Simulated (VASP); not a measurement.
Set up this calculation in VASP 6.6.1, as the native input.

```
Task                   : single point
Functional             : PBE
Potentials or basis    : VASP PAW PBE potentials, release 64 (Ti_sv, S, N)
Cutoff                 : 520 eV
k mesh                 : 2 × 2 × 1
Occupations            : fermi-dirac, width 0.05 eV
Spin                   : no spin polarisation
Dipole correction      : no
Further INCAR settings : ALGO = Fast; EDIFF = 1e-07; NBANDS = 62
```

The structure of Ti4S8N lies in POSCAR:

```
Ti4S8N
1.0
    6.8200000000      0.0000000000      0.0000000000
   -3.4100000000      5.9062930000      0.0000000000
    0.0000000000      0.0000000000     14.9000000000
Ti S N
4 8 1
Direct
   -0.0024857934      0.0041755775      0.1597218610
    0.0531131880      0.5156894404      0.1623344816
    0.5094903541      0.0391031681      0.1806487717
    0.5473587338      0.5098961826      0.1507518323
    0.2797027190      0.0620396355      0.3028988051
    0.1846238755      0.3430643126      0.0631369412
    0.3610370339      0.6695399909      0.2554614172
    0.2013860347      0.8605093917      0.0754131896
    0.8672431534      0.1873100121      0.2618889965
    0.6956849787      0.3387590833      0.0616922128
    0.8450212748      0.6673396529      0.2586228401
    0.6924845898      0.8647066971      0.0685436138
    0.4152835575      0.2598901553      0.2310998373
```

The cell was built by a generator and needn't be a form met in nature.

One way to write it, as run:

INCAR

```
  PREC = Accurate
  ENCUT = 520
  EDIFF = 1E-7
  ISMEAR = -1
  SIGMA = 0.05
  LREAL = False
  LASPH = True
  NELM = 60
  ALGO = Fast
  ISIF = 2
  LWAVE = False
  LCHARG = False
  GGA = PE
  NBANDS = 62
```

KPOINTS

```
Automatic mesh
0
Gamma
  2 2 1
```

Potentials or basis: VASP PAW PBE potentials, release 64 (Ti_sv, S, N).

Command:

```bash
$ cat potpaw_PBE.64/Ti_sv/POTCAR potpaw_PBE.64/S/POTCAR potpaw_PBE.64/N/POTCAR > POTCAR
$ mpirun -np 1 vasp_std > vasp.out
```

Results of the run:

```
Largest force          : 0.176 eV/Å
Band gap on the k mesh : none (metal or under the smearing width)
```

Caveat: the k mesh is coarse (spacing up to 0.53 Å⁻¹), so the values aren't converged.

Run time: 8.6 min on 1 thread of Intel(R) Xeon(R) 6975P-C (Granite Rapids), with other jobs on the host, peak memory 0.74 GiB.
